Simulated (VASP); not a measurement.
HfO₂ (fluorite): the PBEsol gap over mesh and path against the volume, with the cell scaled uniformly; PBEsol's own equilibrium is at 10.548 Å³/atom. VASP (PAW), 520 eV cut-off, 9×9×9 Γ-centred mesh, Gaussian smearing of 0.050 eV, potentials Hf_pv O.  Fit the value as a straight line in ln V.

| V (Å³/atom) | PBEsol gap over mesh and path (eV) |
|---|---|
| 9.282 | 4.070 |
| 9.599 | 3.986 |
| 9.915 | 3.904 |
| 10.232 | 3.824 |
| 10.548 | 3.746 |
| 10.864 | 3.670 |

### Question
Fit the rows as the text says and predict the value at 11.181.

### Answer
The slope against ln V is -2.54 eV, the volume deformation potential of this gap. The line misses the rows by up to 0.001 and gives 3.598 at 11.181. The run gave 3.596, -0.002 from the line.

Left out are failed runs and those whose mesh is unfit for this quantity.

The compound is HfO2 in the fluorite structure, the high-temperature cubic form, which is unstable at 0 K; the monoclinic form is the stable one.
